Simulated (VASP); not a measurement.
All values below come from PBE GGA, VASP's PBE PAW potentials (set 64) (plane waves; VASP 6.6.1).

VASP ran on this input.

POSCAR:
```
ZnCu
1
    2.9205500000     0.0000000000     0.0000000000
    0.0000000000     2.9205500000     0.0000000000
    0.0000000000     0.0000000000     2.9205500000
Zn Cu
1 1
Direct
  0.5057170000   0.4858880000   0.4994840000
 -0.0057170000   0.0141120000   0.0005160000
```

**INCAR**
```
SYSTEM = ZnCu
PREC = Accurate
ENCUT = 300
EDIFF = 1E-6
NELM = 100
ALGO = Normal
LREAL = .FALSE.
LASPH = .TRUE.
ISMEAR = 0
SIGMA = 0.272
GGA = PE
LMAXMIX = 4
LWAVE = .FALSE.
LCHARG = .FALSE.
ISIF = 2
```

### KPOINTS
```
Automatic mesh
0
Gamma
9 9 9
0 0 0
```

POTCAR, in this order: Zn Cu (PBE.64 set). Program: vasp_std.

Output

OSZICAR:
```
       N       E                     dE             d eps       ncg     rms          rms(c)
DAV:   1     0.878752393775E+02    0.87875E+02   -0.83624E+03 11486   0.171E+03
DAV:   2    -0.414679354208E+01   -0.92022E+02   -0.89671E+02 11027   0.276E+02
DAV:   3    -0.606073395336E+01   -0.19139E+01   -0.19095E+01 13708   0.532E+01
DAV:   4    -0.607074654142E+01   -0.10013E-01   -0.10012E-01 12378   0.334E+00
DAV:   5    -0.607088270218E+01   -0.13616E-03   -0.13616E-03 14262   0.423E-01    0.976E+00
DAV:   6    -0.588597476553E+01    0.18491E+00   -0.16992E+01 11789   0.104E+02    0.597E+00
DAV:   7    -0.497116432992E+01    0.91481E+00   -0.38310E+00 11768   0.103E+02    0.236E+00
DAV:   8    -0.497297571259E+01   -0.18114E-02   -0.18278E-01 14632   0.564E+00    0.133E+00
DAV:   9    -0.496293042314E+01    0.10045E-01   -0.20640E-02 13180   0.360E+00    0.531E-02
DAV:  10    -0.496293963097E+01   -0.92078E-05   -0.48020E-04 12735   0.250E-01    0.263E-02
DAV:  11    -0.496294175073E+01   -0.21198E-05   -0.77226E-06 13372   0.293E-02    0.110E-02
DAV:  12    -0.496294084858E+01    0.90214E-06   -0.44969E-07  8163   0.174E-02
   1 F= -.49629408E+01 E0= -.49518507E+01  d E =-.221802E-01
```

**OUTCAR**
```
------------------------ aborting loop because EDIFF is reached ----------------------------------------
  FORCE on cell =-STRESS in cart. coord.  units (eV):
  Direction    XX          YY          ZZ          XY          YZ          ZX
  --------------------------------------------------------------------------------------
  Total        0.8299121      0.7615927      0.8437497     -0.0545759      0.0049526     -0.0019287
  in kB       53.3763308     48.9823298     54.2663087     -3.5100857      0.3185300     -0.1240425
  external PRESSURE =      52.2083231 kB  Pullay stress =       0.0000000 kB
  volume of cell :       24.91
      direct lattice vectors                 reciprocal lattice vectors
     2.920550000  0.000000000  0.000000000     0.342401260  0.000000000  0.000000000
     0.000000000  2.920550000  0.000000000     0.000000000  0.342401260  0.000000000
     0.000000000  0.000000000  2.920550000     0.000000000  0.000000000  0.342401260
 POSITION                                       TOTAL-FORCE (eV/Angst)
 -----------------------------------------------------------------------------------
      1.47697      1.41906      1.45877        -0.190221      0.449551      0.017386
      2.90385      0.04121      0.00151         0.190221     -0.449551     -0.017386
 -----------------------------------------------------------------------------------
    total drift:                                0.001632     -0.000377     -0.000179
  FREE ENERGIE OF THE ION-ELECTRON SYSTEM (eV)
  ---------------------------------------------------
  free  energy   TOTEN  =        -4.9629408486 eV

  energy  without entropy=       -4.9407606063  energy(sigma->0) =       -4.95185073
```
(Selected blocks of OUTCAR.)

At this cut-off the stress carries a Pulay error, which pulls relaxed volumes low.

The structure comes from a computed database's ZnCu entry; how it stands against other phases isn't given here. The cell was not relaxed at this level, atoms are displaced from their ideal sites. The electron count is odd and the run is not spin-polarised, which forces a metal.
